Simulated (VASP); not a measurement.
# Silicene and its bilayer, part 4 of 4

What are the lattice, gap and band positions of silicene, and what does a second sheet change?

VASP 6.6.1; PBE with D3(BJ); plane waves and PAW (Si).

So far. Step 11 (A rigid stacking): Energy at zero smearing: -20.34471 eV.

### 12. Relaxing the bilayer

The lowest stacking relaxes at the monolayer's lattice.

File INCAR:

```
SYSTEM = Si
PREC = Normal
ENCUT = 350
EDIFF = 1E-06
NELM = 120
ISMEAR = 0
SIGMA = 0.03
LREAL = .FALSE.
ALGO = Fast
GGA = PE
IVDW = 12
NBANDS = 14
LORBIT = 11
LWAVE = .FALSE.
LCHARG = .FALSE.
KPAR = 4
IBRION = 2
NSW = 50
ISIF = 2
EDIFFG = -0.015
POTIM = 0.4
MAXMIX = 40
IDIPOL = 3
LDIPOL = .TRUE.
DIPOL = 0.5 0.5 0.5
```

File POSCAR:

```
Si
1.0
    3.8471527448      0.0000000000      0.0000000000
   -1.9235763724      3.3317320092      0.0000000000
    0.0000000000      0.0000000000     21.0444683776
Si
4
Direct
    0.3333333300      0.6666666700      0.4039066200
    0.6666666700      0.3333333300      0.4263464400
    0.6666666700      0.3333333300      0.5736535600
    0.0000000000      1.0000000000      0.5960933800
```

File KPOINTS:

```
Automatic mesh
0
Gamma
9 9 1
0 0 0
```

PAW data sets: Si (PBE family, release 64).

On the command line:

```bash
mpirun -np 4 vasp_std
```

Log:

```text
[... set-up lines as in an earlier step ...]
 entering main loop
       N       E                     dE             d eps       ncg     rms          rms(c)
[... 5 cycles as in an earlier step ...]
RMM:   6    -0.195812176758E+02    0.35780E+00   -0.21711E-01   336   0.206E+00    0.403E+00
RMM:   7    -0.194097897834E+02    0.17143E+00   -0.64259E-01   356   0.362E+00    0.341E-01
RMM:   8    -0.194102270593E+02   -0.43728E-03   -0.46254E-02   337   0.138E+00    0.162E-01
RMM:   9    -0.194107138433E+02   -0.48678E-03   -0.16226E-02   378   0.749E-01    0.180E-01
RMM:  10    -0.194105963443E+02    0.11750E-03   -0.23841E-03   373   0.316E-01    0.281E-01
RMM:  11    -0.194109349670E+02   -0.33862E-03   -0.20271E-03   340   0.209E-01    0.772E-02
RMM:  12    -0.194111101586E+02   -0.17519E-03   -0.39378E-04   370   0.108E-01    0.650E-02
RMM:  13    -0.194114761870E+02   -0.36603E-03   -0.16189E-04   353   0.622E-02    0.262E-02
RMM:  14    -0.194117418854E+02   -0.26570E-03   -0.91868E-05   348   0.446E-02    0.982E-03
RMM:  15    -0.194118037738E+02   -0.61888E-04   -0.30295E-05   345   0.252E-02    0.341E-03
RMM:  16    -0.194118400426E+02   -0.36269E-04   -0.92656E-06   276   0.128E-02    0.659E-03
RMM:  17    -0.194118519080E+02   -0.11865E-04   -0.39793E-06   259   0.838E-03    0.546E-03
RMM:  18    -0.194118590911E+02   -0.71830E-05   -0.68023E-07   244   0.443E-03    0.260E-03
RMM:  19    -0.194118818442E+02   -0.22753E-04   -0.17225E-06   253   0.443E-03    0.267E-03
RMM:  20    -0.194118820837E+02   -0.23954E-06   -0.17384E-07   195   0.205E-03
   1 F= -.20513856E+02 E0= -.20513438E+02  d E =-.205139E+02
 curvature:   0.00 expect dE= 0.000E+00 dE for cont linesearch  0.000E+00
 trial: gam= 0.00000 g(F)=  0.318E-01 g(S)=  0.000E+00 ort = 0.000E+00 (trialstep = 0.100E+01)
 search vector abs. value=  0.318E-01
 bond charge predicted
       N       E                     dE             d eps       ncg     rms          rms(c)
DAV:   1    -0.194436370498E+02   -0.31755E-01   -0.21467E-01   408   0.254E+00    0.124E-01
RMM:   2    -0.194443617850E+02   -0.72474E-03   -0.90829E-03   336   0.656E-01    0.169E-01
RMM:   3    -0.194446306137E+02   -0.26883E-03   -0.24882E-03   346   0.359E-01    0.355E-02
RMM:   4    -0.194447293596E+02   -0.98746E-04   -0.70427E-04   372   0.183E-01    0.186E-02
RMM:   5    -0.194447334709E+02   -0.41113E-05   -0.12903E-04   380   0.727E-02    0.284E-02
RMM:   6    -0.194447553697E+02   -0.21899E-04   -0.17485E-05   361   0.283E-02    0.163E-02
RMM:   7    -0.194447662245E+02   -0.10855E-04   -0.59893E-06   294   0.130E-02    0.717E-03
RMM:   8    -0.194447676956E+02   -0.14711E-05   -0.11561E-06   245   0.738E-03    0.274E-03
RMM:   9    -0.194447681246E+02   -0.42902E-06   -0.31367E-07   234   0.422E-03
   2 F= -.20544085E+02 E0= -.20543667E+02  d E =-.302292E-01
[... from here on, the cycles between the ionic steps are left out ...]
   3 F= -.20603952E+02 E0= -.20603534E+02  d E =-.900957E-01
   4 F= -.20608539E+02 E0= -.20608121E+02  d E =-.946829E-01
   5 F= -.20609073E+02 E0= -.20608655E+02  d E =-.952173E-01
   6 F= -.20612099E+02 E0= -.20611681E+02  d E =-.302575E-02
   7 F= -.20617531E+02 E0= -.20617113E+02  d E =-.845825E-02
   8 F= -.20622627E+02 E0= -.20622209E+02  d E =-.135535E-01
   9 F= -.20623509E+02 E0= -.20623091E+02  d E =-.144355E-01
  10 F= -.20626760E+02 E0= -.20626342E+02  d E =-.325145E-02
  11 F= -.20639678E+02 E0= -.20639260E+02  d E =-.161693E-01
  12 F= -.20662597E+02 E0= -.20661870E+02  d E =-.390889E-01
  13 F= -.20511309E+02 E0= -.20510732E+02  d E =0.112200E+00
  14 F= -.20663322E+02 E0= -.20662594E+02  d E =-.398136E-01
  15 F= -.20663679E+02 E0= -.20662998E+02  d E =-.401701E-01
  16 F= -.20663892E+02 E0= -.20663180E+02  d E =-.213084E-03
  17 F= -.20663913E+02 E0= -.20663191E+02  d E =-.234104E-03
 curvature:  -4.09 expect dE=-0.158E-03 dE for cont linesearch -0.262E-07
 trial: gam=-0.12556 g(F)=  0.387E-04 g(S)=  0.000E+00 ort = 0.146E-05 (trialstep = 0.260E+01)
 search vector abs. value=  0.436E-04
 bond charge predicted
       N       E                     dE             d eps       ncg     rms          rms(c)
DAV:   1    -0.196552603844E+02    0.12525E-03   -0.25742E-03   360   0.286E-01    0.235E-02
RMM:   2    -0.196552663472E+02   -0.59628E-05   -0.14043E-04   340   0.801E-02    0.142E-02
RMM:   3    -0.196552703832E+02   -0.40359E-05   -0.30232E-05   361   0.398E-02    0.322E-03
RMM:   4    -0.196552709414E+02   -0.55825E-06   -0.62591E-06   305   0.183E-02
  18 F= -.20663965E+02 E0= -.20663253E+02  d E =-.519210E-04
 trial-energy change:   -0.000052  1 .order   -0.000051   -0.000100   -0.000002
 step:   2.6688(harm=  2.6688)  dis= 0.00244  next Energy=   -20.663964 (dE=-0.514E-04)
 reached required accuracy - stopping structural energy minimisation
```

It took 46 s on 4 MPI ranks of Intel Xeon Platinum 8488C (Sapphire Rapids), shared host; peak memory 0.77 GiB.

Parts of OUTCAR (step 12):

```text
   NELECT =      16.0000    total number of electrons

 Edisp (eV)   -1.00853

 E-fermi :  -1.7158

 k-point     1 :       0.0000    0.0000    0.0000
  band No.  band energies     occupation
    ...
      4      -3.0585      2.00000
      5      -2.6762      2.00000
      6      -2.6762      2.00000
      7      -2.1509      2.00000
      8      -2.1509      2.00000
      9      -0.3886      0.00000
     10       0.7023      0.00000
     11       0.9680      0.00000
     12       1.5785      0.00000
     13       1.5786      0.00000
    ...

 Edisp (eV)   -1.00869

  Total      -0.60261    -0.60261    -0.03661     0.00000     0.00000     0.00000
  in kB      -3.57930    -3.57930    -0.21744     0.00000     0.00000     0.00000
  external pressure =       -2.46 kB  Pullay stress =        0.00 kB

 POSITION                                       TOTAL-FORCE (eV/Angst)
 -----------------------------------------------------------------------------------
     -0.00000      2.22115      8.61800        -0.000000      0.000000     -0.000591
      1.92358      1.11058      9.27385        -0.000000      0.000000      0.000491
      1.92358      1.11058     11.77062         0.000000      0.000000     -0.000491
      0.00000      0.00000     12.42647         0.000000     -0.000000      0.000591
 -----------------------------------------------------------------------------------
    total drift:                               -0.000001      0.000001      0.000001

  FREE ENERGIE OF THE ION-ELECTRON SYSTEM (eV)
  ---------------------------------------------------
  free  energy   TOTEN  =       -20.6639647008 eV

  energy  without entropy=      -20.6625416460  energy(sigma->0) =      -20.66325317

 vacuum level on the upper side and lower side of the slab         3.107         3.107

[... 8 parts as in an earlier step ...]

[... 11 further parts left out ...]
```

The steps of the relaxation:

| step | energy less that of the first step (eV) | largest force (eV/Å) |
| --- | --- | --- |
| 1 | 0.0000 | 0.6125 |
| 2 | -0.0302 | 0.5549 |
| 3 | -0.0901 | 0.2128 |
| 4 | -0.0947 | 0.1801 |
| 5 | -0.0952 | 0.1456 |
| 6 | -0.0982 | 0.1204 |
| 7 | -0.1037 | 0.0641 |
| 8 | -0.1088 | 0.1275 |
| 9 | -0.1097 | 0.1860 |
| 10 | -0.1129 | 0.2122 |
| 11 | -0.1258 | 0.2631 |
| 12 | -0.1487 | 0.1019 |
| 13 | 0.0025 | 1.5780 |
| 14 | -0.1495 | 0.0667 |
| 15 | -0.1498 | 0.0373 |
| 16 | -0.1500 | 0.0206 |
| 17 | -0.1501 | 0.0206 |
| 18 | -0.1501 | 0.0006 |

The atoms that moved most (Å):

| atom | dx | dy | dz | length |
| --- | --- | --- | --- | --- |
| Si2 | 0.000 | 0.000 | 0.302 | 0.302 |
| Si3 | 0.000 | 0.000 | -0.302 | 0.302 |
| Si4 | 0.000 | 0.000 | -0.118 | 0.118 |
| Si1 | 0.000 | 0.000 | 0.118 | 0.118 |

Final coordinates:

```xyz
4
Lattice="3.8472 0.0000 0.0000 -1.9236 3.3317 0.0000 0.0000 0.0000 21.0445" Properties=species:S:1:pos:R:3
Si    0.0000    2.2212    8.6180
Si    1.9236    1.1106    9.2738
Si    1.9236    1.1106   11.7706
Si   -1.9236    3.3317   12.4265
```

This step gave:

```
electronic cycles       : 166
free energy (TOTEN)     : -20.66 eV
energy at zero smearing : -20.66 eV
Fermi energy            : -1.716 eV
metallic                : yes
dipole moment           : 0, 0, 0 e·Å
```

The run ended after 18 ionic steps, 0.150 eV below its first step, once the forces on the free atoms met EDIFFG = -0.015.

### 13. Levels and bands of the bilayer

The same static run as for one sheet shows what the neighbour does to the levels.

Edit INCAR of step 12 so:

```diff
@@ -16,8 +16,2 @@
 KPAR = 4
-IBRION = 2
-NSW = 50
-ISIF = 2
-EDIFFG = -0.015
-POTIM = 0.4
-MAXMIX = 40
 IDIPOL = 3
@@ -25 +19,4 @@
 DIPOL = 0.5 0.5 0.5
+LVHAR = .TRUE.
+LVACPOTAV = .TRUE.
+NEDOS = 1500
```

File POSCAR:

```
Si
1.0
    3.8471527448      0.0000000000      0.0000000000
   -1.9235763724      3.3317320092      0.0000000000
    0.0000000000      0.0000000000     21.0444683776
Si
4
Direct
    0.3333333300      0.6666666700      0.4095137133
    0.6666666700      0.3333333300      0.4406785449
    0.6666666700      0.3333333300      0.5593214551
    0.0000000000      0.0000000000      0.5904862867
```

KPOINTS is that of step 12.

File KPOINTS_OPT:

```
Line mode
14
Line-mode
Reciprocal
  0.00000000   0.00000000   0.00000000 GAMMA
  0.50000000   0.00000000   0.00000000 M

  0.50000000   0.00000000   0.00000000 M
  0.33333333   0.33333333   0.00000000 K

  0.33333333   0.33333333   0.00000000 K
  0.00000000   0.00000000   0.00000000 GAMMA
```

On the command line:

```bash
mpirun -np 4 vasp_std
```

Log:

```text
[... set-up lines as in an earlier step ...]
 entering main loop
       N       E                     dE             d eps       ncg     rms          rms(c)
DAV:   1     0.585318454249E+02    0.58532E+02   -0.39902E+03   336   0.589E+02
DAV:   2    -0.147932591984E+02   -0.73325E+02   -0.69019E+02   550   0.119E+02
DAV:   3    -0.200134151293E+02   -0.52202E+01   -0.51192E+01   456   0.335E+01
DAV:   4    -0.201452273868E+02   -0.13181E+00   -0.13163E+00   470   0.729E+00
DAV:   5    -0.201522457654E+02   -0.70184E-02   -0.70178E-02   532   0.161E+00    0.650E+00
RMM:   6    -0.198094923704E+02    0.34275E+00   -0.23284E-01   348   0.192E+00    0.388E+00
RMM:   7    -0.196545713903E+02    0.15492E+00   -0.56853E-01   415   0.317E+00    0.376E-01
RMM:   8    -0.196546043072E+02   -0.32917E-04   -0.42228E-02   400   0.133E+00    0.165E-01
RMM:   9    -0.196546471575E+02   -0.42850E-04   -0.10067E-02   473   0.629E-01    0.158E-01
RMM:  10    -0.196544618803E+02    0.18528E-03   -0.21458E-03   400   0.283E-01    0.104E-01
RMM:  11    -0.196541851301E+02    0.27675E-03   -0.88710E-04   433   0.163E-01    0.480E-02
RMM:  12    -0.196546932050E+02   -0.50807E-03   -0.10197E-03   429   0.131E-01    0.324E-02
RMM:  13    -0.196549017260E+02   -0.20852E-03   -0.25065E-04   435   0.780E-02    0.265E-02
RMM:  14    -0.196551482200E+02   -0.24649E-03   -0.58714E-05   442   0.445E-02    0.130E-02
RMM:  15    -0.196552046041E+02   -0.56384E-04   -0.12903E-05   401   0.213E-02    0.159E-02
RMM:  16    -0.196552445114E+02   -0.39907E-04   -0.11380E-05   412   0.166E-02    0.427E-03
RMM:  17    -0.196552500095E+02   -0.54981E-05   -0.30895E-06   346   0.843E-03    0.547E-03
RMM:  18    -0.196552562629E+02   -0.62533E-05   -0.16580E-06   315   0.612E-03    0.173E-03
RMM:  19    -0.196552618935E+02   -0.56307E-05   -0.79702E-07   280   0.429E-03    0.197E-03
RMM:  20    -0.196552683952E+02   -0.65017E-05   -0.38601E-07   293   0.274E-03    0.209E-03
RMM:  21    -0.196552696259E+02   -0.12306E-05   -0.12119E-07   210   0.196E-03    0.547E-04
RMM:  22    -0.196552708508E+02   -0.12249E-05   -0.10834E-07   218   0.162E-03    0.364E-04
RMM:  23    -0.196552710033E+02   -0.15248E-06   -0.26307E-09   115   0.104E-03
 [... a notice as in an earlier step ...]

   1 F= -.20663965E+02 E0= -.20663253E+02  d E =-.142311E-02
 Start KPOINTS_OPT (optional k-point list driver)
k-point batch [1-12\42]
       N       E                     dE             ncg
DAV:   1    -0.333017330881E+03   -0.20604E+04      336
DAV:   2    -0.109795978395E+04   -0.76494E+03      494
DAV:   3    -0.116164828158E+04   -0.63688E+02      456
DAV:   4    -0.116373766280E+04   -0.20894E+01      496
DAV:   5    -0.116379891556E+04   -0.61253E-01      506
DAV:   6    -0.116380179120E+04   -0.28756E-02      560
DAV:   7    -0.116380182523E+04   -0.34025E-04      536
DAV:   8    -0.116380182752E+04   -0.22895E-05      444
DAV:   9    -0.116380182770E+04   -0.17837E-06      368
[...]
k-point batch [37-42\42]
       N       E                     dE             ncg
DAV:   1     0.169257715367E+04   -0.43040E+03      168
DAV:   2     0.134166612335E+04   -0.35091E+03      232
DAV:   3     0.130734525929E+04   -0.34321E+02      242
DAV:   4     0.130630959996E+04   -0.10357E+01      234
DAV:   5     0.130625570913E+04   -0.53891E-01      264
DAV:   6     0.130625270676E+04   -0.30024E-02      290
DAV:   7     0.130625267469E+04   -0.32065E-04      262
DAV:   8     0.130625267415E+04   -0.54884E-06      218
```

Elapsed: 11 s, on 4 MPI ranks; peak memory 0.79 GiB.

Parts of OUTCAR (step 13):

```text
   NELECT =      16.0000    total number of electrons

 E-fermi :  -1.7158

 k-point     1 :       0.0000    0.0000    0.0000
  band No.  band energies     occupation
    ...
      4      -3.0585      2.00000
      5      -2.6762      2.00000
      6      -2.6762      2.00000
      7      -2.1509      2.00000
      8      -2.1509      2.00000
      9      -0.3886      0.00000
     10       0.7022      0.00000
     11       0.9679      0.00000
     12       1.5785      0.00000
     13       1.5786      0.00000
    ...

 Edisp (eV)   -1.00869

  Total      -0.60237    -0.60237    -0.03765     0.00000     0.00000     0.00000
  in kB      -3.57789    -3.57789    -0.22364     0.00000     0.00000     0.00000
  external pressure =       -2.46 kB  Pullay stress =        0.00 kB

 POSITION                                       TOTAL-FORCE (eV/Angst)
 -----------------------------------------------------------------------------------
     -0.00000      2.22115      8.61800        -0.000000      0.000000     -0.000846
      1.92358      1.11058      9.27385         0.000000     -0.000000      0.001112
      1.92358      1.11058     11.77062        -0.000000     -0.000000     -0.001112
      0.00000      0.00000     12.42647         0.000000     -0.000000      0.000846
 -----------------------------------------------------------------------------------
    total drift:                               -0.000001      0.000001      0.000001

  FREE ENERGIE OF THE ION-ELECTRON SYSTEM (eV)
  ---------------------------------------------------
  free  energy   TOTEN  =       -20.6639647626 eV

  energy  without entropy=      -20.6625416568  energy(sigma->0) =      -20.66325321

 vacuum level on the upper side and lower side of the slab         3.160         3.160

[... 11 parts as in an earlier step ...]

[... 7 further parts left out ...]
```

Numbers from this step:

| Item | Value |
| --- | --- |
| electronic cycles | 23 |
| vacuum levels | 3.16, 3.16 eV |
| work functions of the upper and lower face | 4.876, 4.876 eV |

Electronic bands along the path, in eV, zero at the Fermi level; # counts the bands kept:

| point | #5 | #6 | #7 | #8 | #9 | #10 | #11 | #12 |
| --- | --- | --- | --- | --- | --- | --- | --- | --- |
| Γ | -0.96 | -0.96 | -0.44 | -0.44 | 1.33 | 2.42 | 2.68 | 3.29 |
| 0.46 of the way | -3.10 | -1.82 | -1.12 | -0.76 | 1.02 | 2.20 | 2.61 | 4.54 |
| M | -2.62 | -2.49 | -1.74 | -0.95 | 0.74 | 1.38 | 2.05 | 2.61 |
| 0.54 of the way | -3.65 | -3.16 | -2.35 | -0.51 | 0.62 | 2.85 | 3.18 | 4.00 |
| K | -4.06 | -4.06 | -2.14 | -0.03 | -0.03 | 3.22 | 4.12 | 4.12 |
| 0.46 of the way | -3.24 | -2.65 | -2.31 | -0.36 | 0.84 | 3.40 | 3.85 | 3.98 |
| Γ | -0.96 | -0.96 | -0.44 | -0.44 | 1.33 | 2.42 | 2.68 | 3.29 |

Zero at the Fermi level. The planar average of the electrostatic potential by height:

height (Å), planar average of the electrostatic potential (eV) and a bar from the least value:
```
        0        4.9 ##############################
        1        4.9 ##############################
        2        4.9 ##############################
        3        4.9 ##############################
        4        4.9 ##############################
        5        4.9 ##############################
        6        4.8 ##############################
        7        4.3 #############################
        8       -1.8 ####################
        9      -15.3 
       10       -0.3 ######################
       11        0.3 #######################
       12      -15.1 
       13       -2.6 ###################
       14        4.3 #############################
       15        4.8 ##############################
       16        4.9 ##############################
       17        4.9 ##############################
       18        4.9 ##############################
       19        4.9 ##############################
       20        4.9 ##############################
```

Density of states in the PAW spheres, an atom over height of the layer and energy from the Fermi level.

Ten even steps from '_' (0.010 states/eV) to '@' (0.364 states/eV), each cell a mean:
```
##::::##
..____..
%%::::%%
**::::**
==----==
++++++++
========
**@@@@**
++%%%%++
**%%%%**
========
........
::::::::
..::::..
::----::
--------
::::::::
==++++==
--====--
++----++
..____..
::....::
```
Columns: height of the layer (Å) from 8.6 to 12.4 (not evenly spaced); rows upwards: energy from the Fermi level (eV) from -7.9 to 0.5.

The map of layer states is cut here 0.5 eV above the Fermi level, so it leaves out the states above that.

The vacuum level lies 4.88 eV above the Fermi level at the upper face; both faces agree, as the slab has next to no dipole.

The program found no field-free point at its default tolerance, but its printed level agrees with the flat part of the planar average.

On this mesh the fine structure of the density of states is sampling noise, and high empty states may be cut by the number of bands.

### 14. Putting the energies together

This step: monolayer and bilayer, PBE + D3(BJ); plane waves and PAW (VASP 6.6.1).

No new run; the numbers come from the runs before.

Numbers from this step:

```yaml
polarisability_per_area_of_the_slab_or_monolayer: 0.2642 Å
binding_energy: -61.03 meV/Å²
interlayer_gap: 2.497 Å
bilayer_gap: 0 eV
bilayer_level_below_vacuum: 4.876 eV
lattice_a: 3.847 Å
lattice_b: 3.847 Å
thickness: 0.4722 Å
monolayer_gap: 0 eV
```

VASP counts both for electrons: a positive EFIELD is a field along -c, and a positive dipole, in electrons times A, points along -c. Field, by row:

| EFIELD (eV/Å) | dipole along z of the monolayer (e Å) | energy change of the monolayer (eV) |
| --- | --- | --- |
| -0.1 | -0.02352 | -0.001181 |
| 0 | 0 | 0 |
| 0.1 | 0.02352 | -0.001181 |

Rigid sheets, 3.1 Å apart. Stackings, by row:

| stacking | energy above the lowest (meV/Å²) |
| --- | --- |
| same orientation, shift 0.33 0.67 | 0 |
| turned by 180 degrees, shift 0.33 0.67 | 13.16 |
| turned by 180 degrees, shift 0.00 0.00 | 15.84 |
| same orientation, shift 0.67 0.33 | 19.07 |
| same orientation, shift 0.00 0.00 | 23.47 |

The polarisability is the slope of the dipole against the field, as a volume for each unit of area.

### 15. Summary of results

| Quantity | Value |
| --- | --- |
| lattice a | 3.85 Å |
| monolayer gap | 0 eV |
| binding energy | -61.0 meV/Å² |
| interlayer gap | 2.50 Å |
| bilayer gap | 0 eV |
| polarisability per area of the slab or monolayer | 0.264 Å |

What this shows: The monolayer relaxes to a = 3.847 Å and has no gap. The work function is 4.59 eV at both faces. Of 5 rigid stackings the lowest has the upper sheet in the same orientation and shifted by (0.33, 0.67) in cell vectors, and the highest lies 23.5 meV/Å² above it. Relaxed, the sheets lie 2.50 Å apart and bind by 61.0 meV/Å². So short a gap and so strong a binding mean chemical bonds between the sheets, not a van der Waals contact. All runs are without spin polarisation. The bilayer keeps the monolayer's lattice, and only high-symmetry stackings were tried. The smallest cell can't hold a superstructure such as a charge-density wave.

[Lines on the potential files, build, host, timing and source positions are cut from VASP's logs without a mark.]

[Logs are printed without paths, hosts, clocks, repeated set-up lines and the standing remarks that a program may print on its own settings, such as how far it seeks lower states.]

[Hosts, paths, dates, database ids (printed as entryN), source tags and the programs' standing remarks are cut or masked in the printed files.]

[Runs that stopped without an error message from VASP are left out.]

[In band tables of VASP the shares of atoms and orbitals are scaled to a sum of 1 inside the atoms' spheres.]
